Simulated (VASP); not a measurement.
# SbRu (Fm-3m) in VASP: further runs

Runs on SbRu. Level: r2SCAN. Tasks: single point.

All numbers are computed with VASP 6.6.1; they aren't measurements. Logs are shortened: lines on timing, memory, paths and dates and some standing lists are left out, and cuts for length are marked.

**1. The cell of the first run**

It takes space group Fm-3m (No. 225, cubic). The conventional cell has a = 5.354 Å, b = 5.354 Å, c = 5.354 Å, α = 90.00°, β = 90.00°, γ = 90.00°. Ru (site symmetry m-3m) has 6 Sb at 2.68 Å within 3.5 Å. Within 3.5 Å of Sb (site symmetry m-3m) lie 6 Ru at 2.68 Å.

**2. Single point, r2SCAN (19.19 Å³/atom)**

File POSCAR:

```
SbRu
1.0
    0.0000000000      2.6771572185      2.6771572185
    2.6771572185      0.0000000000      2.6771572185
    2.6771572185      2.6771572185      0.0000000000
Ru Sb
1 1
Direct
    0.5000000000      0.5000000000      0.5000000000
    0.0000000000      0.0000000000      0.0000000000
```

File INCAR.step1:

```
PREC     = Accurate       # precision mode
ENCUT    = 550            # plane-wave cutoff, eV
ISMEAR   = 0              # smearing method
SIGMA    = 0.05           # smearing width, eV
LREAL    = F              # projectors in reciprocal space
LASPH    = T              # aspherical terms in the spheres
NELM     = 120            # most SCF steps
NBANDS   = 16             # bands
GGA      = PE             # functional
ALGO     = Normal         # electronic algorithm
EDIFF    = 1E-5           # SCF threshold, eV
LWAVE    = T              # write WAVECAR
LCHARG   = F              # write CHGCAR
GGA_COMPAT= F
```

File INCAR.step2:

```
PREC     = Accurate       # precision mode
ENCUT    = 550            # plane-wave cutoff, eV
EDIFF    = 1E-6           # SCF threshold, eV
ISMEAR   = 0              # smearing method
SIGMA    = 0.05           # smearing width, eV
LREAL    = F              # projectors in reciprocal space
LASPH    = T              # aspherical terms in the spheres
NELM     = 120            # most SCF steps
ALGO     = Normal         # electronic algorithm
ISIF     = 2              # what is computed and relaxed
LWAVE    = F              # write WAVECAR
LCHARG   = T              # write CHGCAR
METAGGA  = R2SCAN         # meta-GGA
LMIXTAU  = T            
LELF     = T              # ELF
LVHAR    = T            
NBANDS   = 16             # bands
ISTART   = 1            
GGA_COMPAT= F
```

File KPOINTS:

```
regular mesh
0
Gamma
  12 12 12
```

Potentials or basis: VASP PAW PBE potentials, release 64 (Ru_pv, Sb).

Run with:

```bash
$ cat potpaw_PBE.64/Ru_pv/POTCAR potpaw_PBE.64/Sb/POTCAR > POTCAR
$ cp INCAR.step1 INCAR
$ mpirun -np 1 vasp_std > vasp.out
$ cp INCAR.step2 INCAR
$ mpirun -np 1 vasp_std > vasp.out
```

OUTCAR:

```text
PREC = Accurate
   ENCUT = 550
   EDIFF = 1E-6
   ISMEAR = 0
   LREAL = F
   LASPH = T
   NELM = 120
   ISIF = 2
   METAGGA = R2SCAN
   ISTART = 1

 ion  position               nearest neighbor table
   1  0.500  0.500  0.500-   2 2.68   2 2.68   2 2.68   2 2.68   2 2.68   2 2.68
   2  0.000  0.000  0.000-   1 2.68   1 2.68   1 2.68   1 2.68   1 2.68   1 2.68

  LATTYP: Found a face centered cubic cell.
 ALAT       =     5.3543144370

  Lattice vectors:

 A1 = (   0.0000000000,   2.6771572185,   2.6771572185)
 A2 = (   2.6771572185,   0.0000000000,   2.6771572185)
 A3 = (   2.6771572185,   2.6771572185,   0.0000000000)

Analysis of symmetry for initial positions (statically):
=====================================================================
 Subroutine PRICEL returns:
 Original cell was already a primitive cell.

 Routine SETGRP: Setting up the symmetry group for a
 face centered cubic supercell.

 Subroutine GETGRP returns: Found 48 space group operations
 (whereof 48 operations were pure point group operations)
 out of a pool of 48 trial point group operations.

The static configuration has the point symmetry O_h .

Analysis of symmetry for dynamics (positions and initial velocities):
=====================================================================
 Subroutine PRICEL returns:
 Original cell was already a primitive cell.

 Routine SETGRP: Setting up the symmetry group for a
 face centered cubic supercell.

 Subroutine GETGRP returns: Found 48 space group operations
 (whereof 48 operations were pure point group operations)
 out of a pool of 48 trial point group operations.

The dynamic configuration has the point symmetry O_h .

 Subroutine INISYM returns: Found 48 space group operations
 (whereof 48 operations are pure point group operations),
 and found     1 'primitive' translations

----------------------------------------------------------------------------------------

                                     Primitive cell

  volume of cell :      38.3753

  direct lattice vectors                    reciprocal lattice vectors
     0.000000000  2.677157219  2.677157219    -0.186765273  0.186765273  0.186765273
     2.677157219  0.000000000  2.677157219     0.186765273 -0.186765273  0.186765273
     2.677157219  2.677157219  0.000000000     0.186765273  0.186765273 -0.186765273

  length of vectors
     3.786072047  3.786072047  3.786072047     0.323486943  0.323486943  0.323486943

  position of ions in fractional coordinates (direct lattice)
     0.500000000  0.500000000  0.500000000
     0.000000000  0.000000000  0.000000000

  ion indices of the primitive-cell ions
   primitive index   ion index
                 1           1
                 2           2

----------------------------------------------------------------------------------------

 KPOINTS: regular mesh

Automatic generation of k-mesh.
 Grid dimensions read from file:
 generate k-points for:   12   12   12

 Generating k-lattice:

  Cartesian coordinates                     Fractional coordinates (reciprocal lattice)
    -0.015563773  0.015563773  0.015563773     0.083333333  0.000000000  0.000000000
     0.015563773 -0.015563773  0.015563773     0.000000000  0.083333333  0.000000000
     0.015563773  0.015563773 -0.015563773     0.000000000  0.000000000  0.083333333

  Length of vectors
     0.026957245  0.026957245  0.026957245

  Shift w.r.t. Gamma in fractional coordinates (k-lattice)
     0.000000000  0.000000000  0.000000000

 Subroutine IBZKPT returns following result:
 ===========================================

 Found     72 irreducible k-points:

 Following reciprocal coordinates:
            Coordinates               Weight
  0.000000  0.000000  0.000000      1.000000
  0.083333  0.000000  0.000000      8.000000
  0.166667  0.000000  0.000000      8.000000
  0.250000  0.000000  0.000000      8.000000
  0.333333  0.000000  0.000000      8.000000
  0.416667  0.000000  0.000000      8.000000
[... 16 lines left out ...]
  0.500000  0.166667  0.000000     24.000000
 -0.416667  0.166667  0.000000     24.000000
 [... further k-points ...]
   k-points           NKPTS =     72   k-points in BZ     NKDIM =     72   number of bands    NBANDS=     16
   number of dos      NEDOS =    301   number of ions     NIONS =      2
   total plane-waves  NPLWV =  27000
   dimension x,y,z NGX =    30 NGY =   30 NGZ =   30
   dimension x,y,z NGXF=    60 NGYF=   60 NGZF=   60
   ions per type =               1   1
   NGX,Y,Z   is equivalent  to a cutoff of  13.17, 13.17, 13.17 a.u.
   NGXF,Y,Z  is equivalent  to a cutoff of  26.35, 26.35, 26.35 a.u.
 SYSTEM =  unknown system
   PREC   = accura    normal or accurate (medium, high low for compatibility)
   ISTART =      1    job   : 0-new  1-cont  2-samecut
   ICHARG =      0    charge: 1-file 2-atom 10-const
   ISPIN  =      1    spin polarized calculation?
   LNONCOLLINEAR =      F non collinear calculations
   LSORBIT =      F    spin-orbit coupling
   LASPH  =      T    aspherical Exc in radial PAW
   ENCUT  =  550.0 eV  40.42 Ry    6.36 a.u.   7.24  7.24  7.24*2*pi/ulx,y,z
   NELM   =    120;   NELMIN=  2; NELMDL=  0     # of ELM steps
   EDIFF  = 0.1E-05   stopping-criterion for ELM
   LREAL  =      F    real-space projection
   EDIFFG = 0.1E-04   stopping-criterion for IOM
   NSW    =      0    number of steps for IOM
   IBRION =     -1    ionic relax: 0-MD 1-quasi-New 2-CG
   NFREE  =      0    steps in history (QN), initial steepest desc. (CG)
   ISIF   =      2    stress and relaxation
   ISYM   =      2    0-nonsym 1-usesym 2-fastsym
   POTIM  = 0.5000    time-step for ionic-motion
   TEBEG  =    0.0;   TEEND  =   0.0 temperature during run
   PSTRESS=    0.0 pullay stress
   NELECT =      19.0000    total number of electrons
   NUPDOWN=      -1.0000    fix difference up-down
   EMIN   =  10.00;   EMAX   =-10.00  energy-range for DOS
   EFERMI =   0.00;   METHOD = LEGACY
   ISMEAR =     0;   SIGMA  =   0.05  broadening in eV -4-tet -1-fermi 0-gaus
   EFERMI_NEDOS =   21; number of points for ismear=-14 and -15
   IALGO  =     38    algorithm
   IMIX   =      4    mixing-type and parameters
     AMIX     =   0.40;   BMIX     =  1.00
     AMIX_MAG =   1.60;   BMIX_MAG =  1.00
  volume/ion in A,a.u.               =      19.19       129.48
  Fermi-wavevector in a.u.,A,eV,Ry     =   1.295116  2.447415 22.821414  1.677327
  Thomas-Fermi vector in A             =   2.426657
   LORBIT       =      0    0 simple, 1 ext, 2 COOP (PROOUT), +10 PAW based schemes
   METAGGA = R2SCAN    functional components
   LHFCALC =     F    Hartree Fock is set to
   AEXX    =    0.0000 exact exchange contribution
   IVDW    =     0    specifies the selected vdW correction
   LEPSILON=     F    determine dielectric tensor
   LRPA    =     F    only Hartree local field effects (RPA)
 non-spin polarized calculation
 Gauss-broadening in eV      SIGMA  =   0.05
  energy-cutoff  :      550.00
  volume of cell :       38.38
 maximum number of plane-waves:      1158
 NGX is ok and might be reduce to    30
   NGX = 15   NGY = 15   NGZ = 15

 number of electron      19.0000002 magnetization

 Free energy of the ion-electron system (eV)
  ---------------------------------------------------
  ext. energy  EPLUGINS =         0.00000000
  ---------------------------------------------------
  free energy    TOTEN  =       -50.36367279 eV

  energy without entropy =      -50.35976028  energy(sigma->0) =      -50.36171653

 E-fermi :  10.2227     XC(G=0): -12.5151

 val. band max:       10.2106724379   @ k =  -0.4167   0.3333   0.1667
 cond. band min:      10.2228774888   @ k =   0.4167   0.1667   0.0000
 fundamental gap:      0.0122050510
 Fermi energy:        10.2226523551

 k-point     1 :       0.0000    0.0000    0.0000
  band No.  band energies     occupation
      1     -33.0732      2.00000
      2     -33.0732      2.00000
      3     -33.0732      2.00000
      4      -2.4421      2.00000
      5       8.1947      2.00000
      6       8.1947      2.00000
[... 8 lines left out ...]
     15      20.9334      0.00000
     16      21.9812      0.00000

 k-point     2 :       0.0833    0.0000    0.0000
  band No.  band energies     occupation
      1     -33.0755      2.00000
      2     -33.0731      2.00000
      3     -33.0731      2.00000
      4      -2.3256      2.00000
      5       8.0140      2.00000
      6       8.1429      2.00000
[... 8 lines left out ...]
     15      20.9331      0.00000
     16      21.6604      0.00000

 k-point     3 :       0.1667    0.0000    0.0000
  band No.  band energies     occupation
      1     -33.0819      2.00000
      2     -33.0729      2.00000
      3     -33.0729      2.00000
      4      -1.9820      2.00000
      5       7.4204      2.00000
      6       7.6561      2.00000
[... 8 lines left out ...]
     15      20.8360      0.00000
     16      20.8360      0.00000

 k-point     4 :       0.2500    0.0000    0.0000
  band No.  band energies     occupation
      1     -33.0905      2.00000
      2     -33.0727      2.00000
      3     -33.0727      2.00000
      4      -1.4318      2.00000
      5       6.4068      2.00000
      6       7.0880      2.00000
[... 8 lines left out ...]
     15      19.7113      0.00000
     16      20.9309      0.00000

 k-point     5 :       0.3333    0.0000    0.0000
  band No.  band energies     occupation
      1     -33.0992      2.00000
      2     -33.0725      2.00000
      3     -33.0725      2.00000
      4      -0.7228      2.00000
      5       5.1886      2.00000
      6       6.6289      2.00000
[... 8 lines left out ...]
     15      18.6418      0.00000
     16      20.9310      0.00000

 k-point     6 :       0.4167    0.0000    0.0000
  band No.  band energies     occupation
      1     -33.1055      2.00000
      2     -33.0723      2.00000
      3     -33.0723      2.00000
      4       0.0166      2.00000
      5       4.0824      2.00000
      6       6.3376      2.00000
[... 8 lines left out ...]
     15      17.7486      0.00000
     16      20.9310      0.00000
[... 267 lines left out ...]
 k-point    21 :       0.3333    0.1667    0.0000
  band No.  band energies     occupation
      1     -33.0928      2.00000
      2     -33.0776      2.00000
      3     -33.0759      2.00000
      4      -0.9321      2.00000
      5       5.6074      2.00000
      6       6.9017      2.00000
[... 8 lines left out ...]
     15      20.7486      0.00000
     16      20.9245      0.00000

 k-point    22 :       0.4167    0.1667    0.0000
  band No.  band energies     occupation
      1     -33.0998      2.00000
      2     -33.0770      2.00000
      3     -33.0768      2.00000
      4      -0.2956      2.00000
      5       4.8920      2.00000
      6       6.4064      2.00000
[... 8 lines left out ...]
     15      20.3655      0.00000
     16      20.9323      0.00000

 k-point    23 :       0.5000    0.1667    0.0000
  band No.  band energies     occupation
      1     -33.1039      2.00000
      2     -33.0784      2.00000
      3     -33.0756      2.00000
      4       0.2566      2.00000
      5       4.2325      2.00000
      6       6.1689      2.00000
[... 8 lines left out ...]
     15      19.9751      0.00000
     16      20.9323      0.00000

 k-point    24 :      -0.4167    0.1667    0.0000
  band No.  band energies     occupation
      1     -33.1043      2.00000
      2     -33.0801      2.00000
      3     -33.0739      2.00000
      4       0.3834      2.00000
      5       4.0655      2.00000
      6       6.1737      2.00000
[... 8 lines left out ...]
     15      19.5625      0.00000
     16      20.9321      0.00000

 [... further k-points ...]

------------------------ aborting loop because EDIFF is reached ----------------------------------------

  FORCE on cell =-STRESS in cart. coord.  units (eV):
  Direction    XX          YY          ZZ          XY          YZ          ZX
  --------------------------------------------------------------------------------------
  -------------------------------------------------------------------------------------
  Total       -0.0600116     -0.0600116     -0.0600116      0.0000000     -0.0000000      0.0000000
  in kB       -2.5054979     -2.5054979     -2.5054979      0.0000000     -0.0000000      0.0000000
  external PRESSURE =      -2.5054979 kB  Pullay stress =       0.0000000 kB

 VOLUME and BASIS-vectors are now :
 -----------------------------------------------------------------------------
  energy-cutoff  :      550.00
  volume of cell :       38.38
      direct lattice vectors                 reciprocal lattice vectors
     0.000000000  2.677157219  2.677157219    -0.186765273  0.186765273  0.186765273
     2.677157219  0.000000000  2.677157219     0.186765273 -0.186765273  0.186765273
     2.677157219  2.677157219  0.000000000     0.186765273  0.186765273 -0.186765273

 POSITION                                       TOTAL-FORCE (eV/Angst)
 -----------------------------------------------------------------------------------
      2.67716      2.67716      2.67716         0.000000      0.000000     -0.000000
      0.00000      0.00000      0.00000        -0.000000     -0.000000      0.000000
 -----------------------------------------------------------------------------------
    total drift:                                0.000000     -0.000000      0.000000

  FREE ENERGIE OF THE ION-ELECTRON SYSTEM (eV)
  ---------------------------------------------------
  free  energy   TOTEN  =       -50.3636727901 eV

  energy  without entropy=      -50.3597602775  energy(sigma->0) =      -50.36171653
```

Run time: 2.8 min. Hardware: 1 thread of Intel Xeon (Emerald Rapids), shared host; peak memory 0.2 GiB.

Results:

| Item | Value |
| --- | --- |
| Free energy | -50.3637 eV |
| Pressure | -0.3 GPa |
| Band gap on the k mesh | zero (an odd number of electrons rules out a gap without spin polarisation) |

Caveat: the PAW data sets were made with another functional, which shifts forces and pressure a little; spin-orbit coupling is left out, which moves the levels of the heavy elements; an odd number of electrons without spin polarisation forces a metal; a magnetic or distorted state may lie lower.

**3. Single point, r2SCAN (18.42 Å³/atom)**

This run uses another cell than the first one, of 18.42 Å³/atom.

File POSCAR:

```
SbRu
1.0
    0.0000000000      2.6409749829      2.6409749829
    2.6409749829      0.0000000000      2.6409749829
    2.6409749829      2.6409749829      0.0000000000
Ru Sb
1 1
Direct
    0.5000000000      0.5000000000      0.5000000000
    0.0000000000      0.0000000000      0.0000000000
```

File INCAR.step1:

```
SYSTEM = SbRu
  PREC = Accurate
  ENCUT = 550
  ISMEAR = 0
  SIGMA = 0.05
  LREAL = .FALSE.
  LASPH = .TRUE.
  NELM = 120
  NBANDS = 16
  GGA = PE
  ALGO = Normal
  EDIFF = 1E-5
  LWAVE = .TRUE.
  LCHARG = .FALSE.
  GGA_COMPAT = .FALSE.
```

File INCAR.step2:

```
SYSTEM = SbRu
  PREC = Accurate
  ENCUT = 550
  EDIFF = 1E-6
  ISMEAR = 0
  SIGMA = 0.05
  LREAL = .FALSE.
  LASPH = .TRUE.
  NELM = 120
  ALGO = Normal
  ISIF = 2
  LWAVE = .FALSE.
  LCHARG = .TRUE.
  METAGGA = R2SCAN
  LMIXTAU = .TRUE.
  LELF = .TRUE.
  LVHAR = .TRUE.
  NBANDS = 16
  ISTART = 1
  GGA_COMPAT = .FALSE.
```

File KPOINTS:

```
Automatic mesh
0
G
  12 12 12
  0 0 0
```

Potentials or basis: VASP PAW PBE potentials, release 64 (Ru_pv, Sb).

Run with:

```bash
$ cat potpaw_PBE.64/Ru_pv/POTCAR potpaw_PBE.64/Sb/POTCAR > POTCAR
$ cp INCAR.step1 INCAR
$ mpirun -np 1 vasp_std > vasp.out
$ cp INCAR.step2 INCAR
$ mpirun -np 1 vasp_std > vasp.out
```

OUTCAR:

```text
SYSTEM = SbRu
   PREC = Accurate
   ENCUT = 550
   EDIFF = 1E-6
   ISMEAR = 0
   LREAL = .FALSE.
   LASPH = .TRUE.
   NELM = 120
   ISIF = 2
   METAGGA = R2SCAN
   ISTART = 1

 ion  position               nearest neighbor table
   1  0.500  0.500  0.500-   2 2.64   2 2.64   2 2.64   2 2.64   2 2.64   2 2.64
   2  0.000  0.000  0.000-   1 2.64   1 2.64   1 2.64   1 2.64   1 2.64   1 2.64

  LATTYP: Found a face centered cubic cell.
 ALAT       =     5.2819499658

  Lattice vectors:

[... 645 lines left out ...]

  FORCE on cell =-STRESS in cart. coord.  units (eV):
  Direction    XX          YY          ZZ          XY          YZ          ZX
  --------------------------------------------------------------------------------------
  -------------------------------------------------------------------------------------
  Total        1.4458007      1.4458007      1.4458007     -0.0000000     -0.0000000      0.0000000
  in kB       62.8776280     62.8776280     62.8776280     -0.0000000     -0.0000000      0.0000000
  external PRESSURE =      62.8776280 kB  Pullay stress =       0.0000000 kB

 VOLUME and BASIS-vectors are now :
 -----------------------------------------------------------------------------
  energy-cutoff  :      550.00
  volume of cell :       36.84
      direct lattice vectors                 reciprocal lattice vectors
     0.000000000  2.640974983  2.640974983    -0.189324020  0.189324020  0.189324020
     2.640974983  0.000000000  2.640974983     0.189324020 -0.189324020  0.189324020
     2.640974983  2.640974983  0.000000000     0.189324020  0.189324020 -0.189324020

 POSITION                                       TOTAL-FORCE (eV/Angst)
 -----------------------------------------------------------------------------------
      2.64097      2.64097      2.64097         0.000000      0.000000      0.000000
      0.00000      0.00000      0.00000        -0.000000     -0.000000     -0.000000
 -----------------------------------------------------------------------------------
    total drift:                                0.000000     -0.000000      0.000000

  FREE ENERGIE OF THE ION-ELECTRON SYSTEM (eV)
  ---------------------------------------------------
  free  energy   TOTEN  =       -50.3356339875 eV

  energy  without entropy=      -50.3319036722  energy(sigma->0) =      -50.33376883
```

OUTCAR.step1:

```text
SYSTEM = SbRu
   PREC = Accurate
   ENCUT = 550
   ISMEAR = 0
   LREAL = .FALSE.
   LASPH = .TRUE.
[... 678 lines left out ...]
      2.64097      2.64097      2.64097         0.000000     -0.000000      0.000000
      0.00000      0.00000      0.00000        -0.000000      0.000000      0.000000
 -----------------------------------------------------------------------------------
    total drift:                                0.000000     -0.000000      0.000000

  FREE ENERGIE OF THE ION-ELECTRON SYSTEM (eV)
  ---------------------------------------------------
  free  energy   TOTEN  =       -12.5064141520 eV

  energy  without entropy=      -12.5027854114  energy(sigma->0) =      -12.50459978
```

Run time: 3.7 min. Hardware: 1 thread of Intel Xeon 8481C, shared host; peak memory 0.2 GiB.

Results:

```
Free energy            : -50.3356 eV
Pressure               : 6.3 GPa
Band gap on the k mesh : zero (an odd number of electrons rules out a gap without spin polarisation)
```

Caveat: the cell stands under pressure; the PAW data sets were made with another functional, which shifts forces and pressure a little; spin-orbit coupling is left out, which moves the levels of the heavy elements; an odd number of electrons without spin polarisation forces a metal; a magnetic or distorted state may lie lower.
